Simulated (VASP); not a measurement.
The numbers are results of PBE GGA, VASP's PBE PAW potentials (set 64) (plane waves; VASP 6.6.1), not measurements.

A VASP calculation is set up with these files.

File POSCAR:
```
Sb
1
    4.0212697773    -2.1929255118     0.0182161113
    4.0212697773     2.1929255118     0.0182161113
    2.8451233871     0.0000000000     3.6178961203
Sb
2
Direct
  0.2329647319   0.2329647319   0.2329647319
  0.7670352681   0.7670352681   0.7670352681
```

File KPOINTS:
```
Automatic mesh
0
Gamma
8 8 8
0 0 0
```

**INCAR**
```
LCHARG  =  F
EDIFF  =  1E-7   ! SCF stop (eV)
SYSTEM  =  Sb
ISMEAR  =  0   ! Gaussian
NELM  =  100   ! most electronic steps
ALGO  =  Normal
PREC  =  Accurate
ENCUT  =  480
SIGMA  =  0.05   ! width (eV)
ISIF  =  2   ! forces and stress, cell fixed
GGA  =  PE   ! PBE
LASPH  =  T   ! aspherical one-centre terms
LWAVE  =  F
LREAL  =  F
LMAXMIX  =  4   ! l cut-off of mixed one-centre charges
```

POTCAR, in this order: Sb (PBE.64 set). Program: vasp_std.

The run wrote:

OSZICAR:
```
       N       E                     dE             d eps       ncg     rms          rms(c)
DAV:   1     0.359431551936E+02    0.35943E+02   -0.35118E+03  2700   0.814E+02
DAV:   2    -0.671552852249E+01   -0.42659E+02   -0.41714E+02  3784   0.119E+02
DAV:   3    -0.826800527699E+01   -0.15525E+01   -0.15448E+01  3305   0.280E+01
DAV:   4    -0.828066234864E+01   -0.12657E-01   -0.12618E-01  3208   0.292E+00
DAV:   5    -0.828078961447E+01   -0.12727E-03   -0.12726E-03  3166   0.306E-01    0.279E+00
DAV:   6    -0.828087385061E+01   -0.84236E-04   -0.21583E-03  2936   0.421E-01    0.168E+00
DAV:   7    -0.828084656104E+01    0.27290E-04   -0.56038E-03  2755   0.658E-01    0.865E-02
DAV:   8    -0.828097288580E+01   -0.12632E-03   -0.15653E-04  3187   0.986E-02    0.221E-02
DAV:   9    -0.828100167375E+01   -0.28788E-04   -0.40038E-05  2776   0.477E-02    0.458E-03
DAV:  10    -0.828100247856E+01   -0.80481E-06   -0.31259E-06  3403   0.121E-02    0.151E-03
DAV:  11    -0.828100260761E+01   -0.12905E-06   -0.39713E-07  2775   0.488E-03    0.115E-03
DAV:  12    -0.828100284020E+01   -0.23259E-06   -0.58789E-08  1571   0.163E-03    0.265E-04
DAV:  13    -0.828100281925E+01    0.20950E-07   -0.97210E-09  1383   0.811E-04
   1 F= -.82810028E+01 E0= -.82807513E+01  d E =-.502998E-03
```

OUTCAR:
```
------------------------ aborting loop because EDIFF is reached ----------------------------------------
  FORCE on cell =-STRESS in cart. coord.  units (eV):
  Direction    XX          YY          ZZ          XY          YZ          ZX
  --------------------------------------------------------------------------------------
  Total        0.1272397     -0.0779941      0.0160237      0.0000000      0.0000000     -0.1928024
  in kB        3.2063423     -1.9653902      0.4037850      0.0000000      0.0000000     -4.8584716
  external PRESSURE =       0.5482457 kB  Pullay stress =       0.0000000 kB
  volume of cell :       63.58
      direct lattice vectors                 reciprocal lattice vectors
     4.021269777 -2.192925512  0.018216111     0.124783358 -0.228005921 -0.098129973
     4.021269777  2.192925512  0.018216111     0.124783358  0.228005921 -0.098129973
     2.845123387  0.000000000  3.617896120    -0.001256569  0.000000000  0.277391904
 POSITION                                       TOTAL-FORCE (eV/Angst)
 -----------------------------------------------------------------------------------
      2.53644      0.00000      0.85133        -0.001199      0.000000     -0.046125
      8.35122      0.00000      2.80300         0.001199      0.000000      0.046125
 -----------------------------------------------------------------------------------
    total drift:                               -0.000000      0.000000      0.000000
  FREE ENERGIE OF THE ION-ELECTRON SYSTEM (eV)
  ---------------------------------------------------
  free  energy   TOTEN  =        -8.2810028192 eV

  energy  without entropy=       -8.2804998211  energy(sigma->0) =       -8.28075132
```
(Selected blocks of OUTCAR.)

File OUTCAR:
```
 val. band max:        6.7129474349   @ k =   0.3750   0.1250   0.1250

 cond. band min:       6.7553467267   @ k =   0.1250   0.1250   0.3750


 Fermi energy:         6.7141998612

 k-point     1 :       0.0000    0.0000    0.0000
  band No.  band energies     occupation
      1      -5.6861      2.00000
      2       1.6050      2.00000
      3       4.7173      2.00000
      4       4.9175      2.00000
      5       4.9867      2.00000
      6       8.6409      0.00000
      7       9.1932      0.00000
      8       9.3191      0.00000
      9      11.8135      0.00000

 k-point     2 :       0.1250   -0.0000    0.0000
  band No.  band energies     occupation
      1      -5.5227      2.00000
      2       0.9905      2.00000
      3       4.7691      2.00000
      4       4.8904      2.00000
      5       5.1564      2.00000
      6       8.5429      0.00000
      7       8.7830      0.00000
      8       8.9429      0.00000
      9      11.2957      0.00000

 k-point     3 :       0.2500   -0.0000    0.0000
  band No.  band energies     occupation
      1      -5.0382      2.00000
      2      -0.3144      2.00000
      3       4.7637      2.00000
      4       4.8265      2.00000
      5       5.5549      2.00000
      6       7.8518      0.00000
      7       7.9953      0.00000
      8       8.1661      0.00000
      9      11.6059      0.00000

 k-point     4 :       0.3750    0.0000    0.0000
  band No.  band energies     occupation
      1      -4.2584      2.00000
      2      -1.7294      2.00000
      3       4.7936      2.00000
      4       4.8232      2.00000
      5       5.9427      2.00000
      6       7.0681      0.00000
      7       7.1976      0.00000
      8       7.5079      0.00000
      9      12.7516      0.00000

 k-point     5 :       0.5000   -0.0000    0.0000
  band No.  band energies     occupation
      1      -3.4834      2.00000
      2      -2.7352      2.00000
      3       4.7914      2.00000
...
```

Unless said otherwise, spin-orbit coupling is left out, though it shifts the bands of the heavy elements here.

The compound is Sb in the a7 structure. This cell was strained or had an atom moved on purpose.
